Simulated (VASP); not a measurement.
# LaS (Pm-3m) in VASP: a series of runs, part 3 of 3

VASP 6.6.1. The steps go on from the part before.

### 5 Single point, PBEsol

This run uses another cell than the first one, of 16.55 Å³/atom, 0.760 times its volume.

INCAR

```
SYSTEM = LaS
PREC = Accurate
ENCUT = 520
EDIFF = 1E-6
ISMEAR = 0
SIGMA = 0.05
LREAL = .FALSE.
LASPH = .TRUE.
NELM = 60
ALGO = Normal
ISIF = 2
LWAVE = .FALSE.
LCHARG = .FALSE.
GGA = PS
NBANDS = 16
```

KPOINTS

```
Automatic mesh
0
G
  14 14 14
  0 0 0
```

POSCAR

```
LaS
1.0
    3.2109802613      0.0000000000      0.0000000000
    0.0000000000      3.2109802613      0.0000000000
    0.0000000000      0.0000000000      3.2109802613
La S
1 1
Direct
    0.0000000000      0.0000000000      0.0000000000
    0.5000000000      0.5000000000      0.5000000000
```

Potentials or basis: VASP PAW PBE potentials, release 64 (La, S).

On the command line:

```bash
cat potpaw_PBE.64/La/POTCAR potpaw_PBE.64/S/POTCAR > POTCAR
mpirun -np 1 vasp_std > vasp.out
```

OUTCAR:

```text
SYSTEM = LaS
   PREC = Accurate
   ENCUT = 520
   EDIFF = 1E-6
   ISMEAR = 0
   LREAL = .FALSE.
   LASPH = .TRUE.
   NELM = 60
   ISIF = 2
   GGA = PS

 ion  position               nearest neighbor table
   1  0.000  0.000  0.000-   2 2.78   2 2.78   2 2.78   2 2.78   2 2.78   2 2.78   2 2.78   2 2.78

   2  0.500  0.500  0.500-   1 2.78   1 2.78   1 2.78   1 2.78   1 2.78   1 2.78   1 2.78   1 2.78

  LATTYP: Found a simple cubic cell.
 ALAT       =     3.2109802613

  Lattice vectors:

 A1 = (   3.2109802613,   0.0000000000,   0.0000000000)
 A2 = (   0.0000000000,   3.2109802613,   0.0000000000)
 A3 = (   0.0000000000,   0.0000000000,   3.2109802613)

Analysis of symmetry for initial positions (statically):
=====================================================================
 Subroutine PRICEL returns:
 Original cell was already a primitive cell.

 Routine SETGRP: Setting up the symmetry group for a
 simple cubic supercell.

 Subroutine GETGRP returns: Found 48 space group operations
 (whereof 48 operations were pure point group operations)
 out of a pool of 48 trial point group operations.

The static configuration has the point symmetry O_h .

Analysis of symmetry for dynamics (positions and initial velocities):
=====================================================================
 Subroutine PRICEL returns:
 Original cell was already a primitive cell.

 Routine SETGRP: Setting up the symmetry group for a
 simple cubic supercell.

 Subroutine GETGRP returns: Found 48 space group operations
 (whereof 48 operations were pure point group operations)
 out of a pool of 48 trial point group operations.

The dynamic configuration has the point symmetry O_h .

 Subroutine INISYM returns: Found 48 space group operations
 (whereof 48 operations are pure point group operations),
 and found     1 'primitive' translations

----------------------------------------------------------------------------------------

[... 108 lines left out ...]
   EFERMI_NEDOS =   21; number of points for ismear=-14 and -15
   IALGO  =     38    algorithm
   IMIX   =      4    mixing-type and parameters
     AMIX     =   0.40;   BMIX     =  1.00
     AMIX_MAG =   1.60;   BMIX_MAG =  1.00
  volume/ion in A,a.u.               =      16.55       111.71
  Fermi-wavevector in a.u.,A,eV,Ry     =   1.310952  2.477340 23.382911  1.718596
  Thomas-Fermi vector in A             =   2.441447
   LORBIT       =      0    0 simple, 1 ext, 2 COOP (PROOUT), +10 PAW based schemes
   GGA     = PS    functional components
   LHFCALC =     F    Hartree Fock is set to
   AEXX    =    0.0000 exact exchange contribution
   IVDW    =     0    specifies the selected vdW correction
   LEPSILON=     F    determine dielectric tensor
   LRPA    =     F    only Hartree local field effects (RPA)
 non-spin polarized calculation
 Gauss-broadening in eV      SIGMA  =   0.05
  energy-cutoff  :      520.00
  volume of cell :       33.11
 maximum number of plane-waves:       912
 NGX is ok and might be reduce to    24
   NGX = 11   NGY = 11   NGZ = 11

 number of electron      16.9999996 magnetization

 Free energy of the ion-electron system (eV)
  ---------------------------------------------------
  ext. energy  EPLUGINS =         0.00000000
  ---------------------------------------------------
  free energy    TOTEN  =       -12.52125946 eV

  energy without entropy =      -12.51947910  energy(sigma->0) =      -12.52036928

 E-fermi :  14.1685     XC(G=0): -12.3235

 val. band max:       14.1648678622   @ k =   0.2143   0.1429   0.0000
 cond. band min:      14.1745131854   @ k =   0.5000   0.2143   0.0000
 fundamental gap:      0.0096453232
 Fermi energy:        14.1685379379

 k-point     1 :       0.0000    0.0000    0.0000
  band No.  band energies     occupation
      1     -18.8092      2.00000
      2      -1.4981      2.00000
      3      -1.4981      2.00000
      4      -1.4981      2.00000
      5      -0.7813      2.00000
      6      11.2216      2.00000
[... 433 lines left out ...]
      3      -2.5468      2.00000
      4      -0.9667      2.00000
      5       1.6664      2.00000
      6       8.3152      2.00000
[... 8 lines left out ...]
     15      17.2763      0.00000
     16      17.6525      0.00000

 [... further k-points ...]
[... 5 lines left out ...]
  --------------------------------------------------------------------------------------
  -------------------------------------------------------------------------------------
  Total        8.8936507      8.8936507      8.8936507      0.0000000     -0.0000000      0.0000000
  in kB      430.4054314    430.4054314    430.4054314      0.0000000     -0.0000000      0.0000000
  external PRESSURE =     430.4054314 kB  Pullay stress =       0.0000000 kB

 VOLUME and BASIS-vectors are now :
 -----------------------------------------------------------------------------
  energy-cutoff  :      520.00
  volume of cell :       33.11
      direct lattice vectors                 reciprocal lattice vectors
     3.210980261  0.000000000  0.000000000     0.311431376  0.000000000  0.000000000
     0.000000000  3.210980261  0.000000000     0.000000000  0.311431376  0.000000000
     0.000000000  0.000000000  3.210980261     0.000000000  0.000000000  0.311431376

 POSITION                                       TOTAL-FORCE (eV/Angst)
 -----------------------------------------------------------------------------------
      0.00000      0.00000      0.00000         0.000000      0.000000      0.000000
      1.60549      1.60549      1.60549         0.000000      0.000000      0.000000
 -----------------------------------------------------------------------------------
    total drift:                               -0.000000      0.000000     -0.000000

  FREE ENERGIE OF THE ION-ELECTRON SYSTEM (eV)
  ---------------------------------------------------
  free  energy   TOTEN  =       -12.5212594640 eV

  energy  without entropy=      -12.5194791007  energy(sigma->0) =      -12.52036928
```

OSZICAR:

```text
N       E                     dE             d eps       ncg     rms          rms(c)
DAV:   1     0.118218180327E+03    0.11822E+03   -0.62904E+03  4248   0.155E+03
DAV:   2     0.114286960824E+01   -0.11708E+03   -0.10155E+03  4384   0.228E+02
DAV:   3    -0.119344088120E+02   -0.13077E+02   -0.12544E+02  5584   0.900E+01
DAV:   4    -0.125982084957E+02   -0.66380E+00   -0.65873E+00  6160   0.182E+01
DAV:   5    -0.126210584601E+02   -0.22850E-01   -0.22803E-01  5552   0.288E+00    0.901E+00
DAV:   6    -0.125525520293E+02    0.68506E-01   -0.62467E-02  6232   0.154E+00    0.548E+00
DAV:   7    -0.125208301260E+02    0.31722E-01   -0.24227E-02  5008   0.129E+00    0.354E-01
DAV:   8    -0.125209206255E+02   -0.90499E-04   -0.23353E-03  5384   0.375E-01    0.109E-01
DAV:   9    -0.125210944630E+02   -0.17384E-03   -0.72443E-04  5648   0.187E-01    0.888E-02
DAV:  10    -0.125211967364E+02   -0.10227E-03   -0.30453E-04  6304   0.125E-01    0.342E-02
DAV:  11    -0.125212537598E+02   -0.57023E-04   -0.35517E-04  5352   0.120E-01    0.136E-02
DAV:  12    -0.125212555042E+02   -0.17444E-05   -0.32655E-05  6992   0.531E-02    0.116E-02
DAV:  13    -0.125212580504E+02   -0.25461E-05   -0.11424E-05  5208   0.241E-02    0.521E-03
DAV:  14    -0.125212594427E+02   -0.13924E-05   -0.19380E-05  5616   0.246E-02    0.154E-03
DAV:  15    -0.125212594640E+02   -0.21258E-07   -0.50331E-07  2864   0.524E-03
   1 F= -.12521259E+02 E0= -.12520369E+02  d E =-.178036E-02
```

Run time: 45 s. Hardware: 1 thread of AMD EPYC 7R13 (Zen 3), shared host; peak memory 0.17 GiB.

Results:

| Property | Result |
| --- | --- |
| Free energy | -12.5213 eV |
| Pressure | 43.0 GPa |
| Band gap on the k mesh | none (metal or under the smearing width) |

Caveat: the pressure on the cell as given is tens of GPa; the PAW data sets were made with another functional, which shifts forces and pressure a little.

### 6 Single point, PBEsol

This run uses another cell than the first one, of 18.30 Å³/atom, 0.840 times its volume.

INCAR

```
ALGO = Normal ; EDIFF = 1E-6
ENCUT = 520 ; GGA = PS
ISIF = 2 ; ISMEAR = 0
LASPH = True ; LCHARG = False
LREAL = False ; LWAVE = False
NBANDS = 16 ; NELM = 60
PREC = Accurate ; SIGMA = 0.05
```

KPOINTS

```
k-points
0
Gamma
  14 14 14
```

POSCAR

```
LaS
1.0
    3.3199091587      0.0000000000      0.0000000000
    0.0000000000      3.3199091587      0.0000000000
    0.0000000000      0.0000000000      3.3199091587
La S
1 1
Direct
    0.0000000000      0.0000000000      0.0000000000
    0.5000000000      0.5000000000      0.5000000000
```

Potentials or basis: VASP PAW PBE potentials, release 64 (La, S).

On the command line:

```bash
cat potpaw_PBE.64/La/POTCAR potpaw_PBE.64/S/POTCAR > POTCAR
mpirun -np 1 vasp_std > vasp.out
```

Wall time 68 s (1 thread of AMD EPYC 7R13 (Zen 3), shared host); peak memory 0.2 GiB.

It converged, with:

```yaml
Free_energy: -13.2177 eV
Pressure: 22.3 GPa
Band_gap_on_the_k_mesh: none (metal or under the smearing width)
```

Levels at points of the mesh, in eV from the Fermi level:
| k point | band 4 | band 5 | band 6 | band 7 | band 8 | band 9 | band 10 | band 11 | band 12 | band 13 |
| --- | --- | --- | --- | --- | --- | --- | --- | --- | --- | --- |
| (0.00, 0.00, 0.00) | -15.86 | -14.67 | -2.50 | -2.50 | -2.36 | -2.36 | -2.36 | 2.22 | 2.22 | 2.22 |
| (0.50, 0.00, 0.00) | -15.52 | -11.96 | -6.74 | -3.81 | -3.81 | -0.87 | 0.72 | 2.07 | 2.23 | 2.23 |
| (0.50, 0.50, 0.00) | -15.26 | -14.15 | -4.08 | -4.08 | -2.69 | -0.75 | 1.56 | 1.56 | 1.60 | 2.26 |
| (0.50, 0.50, 0.50) | -17.23 | -13.07 | -7.28 | -7.28 | -7.28 | 2.42 | 2.42 | 2.42 | 2.86 | 2.86 |

Caveat: so large a pressure means that the cell lies far from this level's equilibrium, or that cutoff or potentials fall short; the potentials were made for another functional, which shifts forces and pressure. Spin-orbit coupling is left out, which matters for the levels of La.

### 7 The runs side by side

```tsv
cell	k mesh	gap on the mesh (eV)	pressure (GPa)
Pm-3m, 21.78 Å³/atom	12 × 12 × 12	none	0.0
Pm-3m, 22.65 Å³/atom	12 × 12 × 12	none	-3.2
Pm-3m, 15.68 Å³/atom	14 × 14 × 14	none	57.3
Pm-3m, 16.55 Å³/atom	14 × 14 × 14	none	43.0
Pm-3m, 18.3 Å³/atom	14 × 14 × 14	none	22.3
```

Alike in all rows: task single point; level PBEsol; potentials or basis VASP PAW PBE potentials, release 64 (La, S); no spin polarisation; cutoff (eV) 520; smearing gaussian 0.05 eV.

Every run on the cell as given and a fine mesh finds a metal.

Caveats: the PAW data sets were made with another functional, which shifts forces and pressure a little (some runs); the pressure on the cell as given is tens of GPa (some runs); so large a pressure means that the cell lies far from this level's equilibrium, or that cutoff or potentials fall short (some runs); the potentials were made for another functional, which shifts forces and pressure (some runs).

Absolute energies hang on the potentials; compare differences alone.
